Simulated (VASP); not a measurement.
OSZICAR of a VASP run on IrO₂ (rutile):

**OSZICAR**
```
       N       E                     dE             d eps       ncg     rms          rms(c)
DAV:   1     0.472624426837E+03    0.47262E+03   -0.21505E+04  2500   0.166E+03
DAV:   2     0.136537152481E+02   -0.45897E+03   -0.44938E+03  2554   0.473E+02
DAV:   3    -0.447285171308E+02   -0.58382E+02   -0.56882E+02  3776   0.161E+02
DAV:   4    -0.471435479066E+02   -0.24150E+01   -0.23745E+01  3089   0.311E+01
DAV:   5    -0.472195499896E+02   -0.76002E-01   -0.75919E-01  3390   0.581E+00    0.451E+01
DAV:   6    -0.402398103073E+02    0.69797E+01   -0.54069E+01  3750   0.639E+01    0.222E+01
DAV:   7    -0.394163345560E+02    0.82348E+00   -0.71137E+00  3787   0.317E+01    0.139E+01
DAV:   8    -0.393387730970E+02    0.77561E-01   -0.72273E-01  3971   0.912E+00    0.118E+00
DAV:   9    -0.393355938696E+02    0.31792E-02   -0.30154E-02  3132   0.143E+00    0.534E-01
DAV:  10    -0.393334715675E+02    0.21223E-02   -0.83718E-03  3464   0.112E+00    0.149E-01
DAV:  11    -0.393335347505E+02   -0.63183E-04   -0.18772E-03  2963   0.305E-01    0.683E-02
DAV:  12    -0.393335805515E+02   -0.45801E-04   -0.11324E-04  3281   0.124E-01    0.334E-02
DAV:  13    -0.393335828808E+02   -0.23292E-05   -0.35152E-05  3080   0.422E-02    0.534E-03
DAV:  14    -0.393335837580E+02   -0.87725E-06   -0.29992E-06  2590   0.128E-02
   1 F= -.39333584E+02 E0= -.39333974E+02  d E =-.393336E+02
       N       E                     dE             d eps       ncg     rms          rms(c)
DAV:   1    -0.393343328753E+02   -0.74999E-03   -0.12098E-01  2547   0.297E+00    0.328E-01
DAV:   2    -0.393337081781E+02    0.62470E-03   -0.40434E-03  3256   0.504E-01    0.208E-01
DAV:   3    -0.393335311762E+02    0.17700E-03   -0.70397E-04  3327   0.275E-01    0.842E-02
DAV:   4    -0.393335273139E+02    0.38622E-05   -0.25317E-05  3820   0.491E-02    0.406E-02
DAV:   5    -0.393335246446E+02    0.26693E-05   -0.38294E-06  3135   0.256E-02    0.707E-03
DAV:   6    -0.393335241169E+02    0.52777E-06   -0.88412E-07  1541   0.103E-02
   2 F= -.39333524E+02 E0= -.39333931E+02  d E =0.596412E-04
       N       E                     dE             d eps       ncg     rms          rms(c)
DAV:   1    -0.393339496198E+02   -0.42498E-03   -0.37477E-02  2528   0.165E+00    0.183E-01
DAV:   2    -0.393337563619E+02    0.19326E-03   -0.12615E-03  3218   0.281E-01    0.116E-01
DAV:   3    -0.393337036281E+02    0.52734E-04   -0.21909E-04  3302   0.155E-01    0.466E-02
DAV:   4    -0.393337040522E+02   -0.42404E-06   -0.79777E-06  3504   0.280E-02
   3 F= -.39333704E+02 E0= -.39334102E+02  d E =-.120294E-03
```

Which electronic solver shows in the log?

It is blocked Davidson (ALGO = Normal, or the opening steps of other solvers). The INCAR had ALGO = Normal.

Can the final energy be trusted as converged?

The calculation finished and met its thresholds. It stopped with EDIFF = 1E-6, NELM = 100, NSW = 60 and EDIFFG = -0.02 after 3 ionic steps (RPBE GGA, plane waves, VASP's PBE PAW potentials (set 64)).

The compound is IrO2 in the rutile structure. This run relaxes it. Symmetry was kept, so distortions that lower it aren't found. The start is the result of an earlier pass.
